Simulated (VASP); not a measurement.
# ZnHOF: screened Coulomb integrals of an active space by constrained RPA

ZnHOF, molecule in box, 4 atoms in the cell.

| Functional | Screened Coulomb integral, mean over all pairs of target states (eV) | Bare Coulomb integral, mean over all pairs (eV) | Screened exchange between different states, mean (eV) | Bare exchange between different states, mean (eV) | Time (s) |
|---|---|---|---|---|---|
| LDA | 7.55 | 10.24 | 0.18 | 0.20 | 618 |
| PBE | 7.40 | 10.03 | 0.17 | 0.19 | 759 |
| r2SCAN | 7.66 | 10.15 | 0.17 | 0.19 | 836 |
| PBE0 | 7.58 | 9.72 | 0.14 | 0.15 | 847 |
| HSE06 | 7.52 | 9.78 | 0.14 | 0.16 | 970 |

Limits: the cutoff lies under the usual one of these potentials, so the numbers hold a basis-set error; state 2 reaches far out, so the box's size bears on the integrals with it; the molecule sits in a small periodic box, and no larger one was tried.

## Input of the first row

INCAR.step1:
```
ENCUT = 420
PREC = Accurate
ISMEAR = -1
SIGMA = 0.02
LASPH = True
EDIFF = 1E-7
GGA = CA
ALGO = Normal
NELM = 150
LWAVE = True
LCHARG = False
```

INCAR.step2, as INCAR.step1 but for:
```
- ALGO = Normal
- NELM = 150
+ ALGO = Exact
+ NELM = 1
+ NBANDS = 133
+ LOPTICS = True
```

INCAR.step3:
```
ENCUT = 420
PREC = Accurate
ISMEAR = -1
SIGMA = 0.02
LASPH = True
GGA = CA
ALGO = CRPA
NBANDS = 136
ENCUTGW = 90
PRECFOCK = Fast
LOCALIZED_BASIS = BLOCH
LWAVE = False
LCHARG = False
NCRPA_BANDS = 13 14
NTARGET_STATES = 13 14
```

KPOINTS:
```
k-points
0
Gamma
  1 1 1
```

POSCAR:
```
ZnHOF
1.0
    8.0200000000      0.0000000000      0.0000000000
    0.0000000000      6.8200000000      0.0000000000
    0.0000000000      0.0000000000      7.0000000000
O Zn F H
1 1 1 1
Direct
    0.3114339100      0.5467008900      0.4645000000
    0.5048503800      0.4606451600      0.5482999900
    0.6885660900      0.3665542600      0.6431142900
    0.3175810500      0.6334457400      0.3568857100
```

Commands (each step's output is kept before the next begins):
```
cat potpaw_LDA.64/O_GW/POTCAR potpaw_LDA.64/Zn_GW/POTCAR potpaw_LDA.64/F_GW/POTCAR potpaw_LDA.64/H_GW/POTCAR > POTCAR
cp INCAR.step1 INCAR
mpirun -np 4 vasp_std > vasp.out
cp INCAR.step2 INCAR
mpirun -np 4 vasp_std > vasp.out
cp INCAR.step3 INCAR
mpirun -np 4 vasp_std > vasp.out
```

Changes of the last row against the first:
```
(all steps)
- GGA = CA
+ GGA = PE
+ LHFCALC = True
+ HFSCREEN = 0.2
- cat potpaw_LDA.64/O_GW/POTCAR potpaw_LDA.64/Zn_GW/POTCAR potpaw_LDA.64/F_GW/POTCAR potpaw_LDA.64/H_GW/POTCAR > POTCAR
+ cat potpaw_PBE.64/O_GW/POTCAR potpaw_PBE.64/Zn_GW/POTCAR potpaw_PBE.64/F_GW/POTCAR potpaw_PBE.64/H_GW/POTCAR > POTCAR
```

VASP 6.6.1 took 618 s on 4 cores (Intel Xeon Platinum 8488C (Sapphire Rapids)), a shared host.
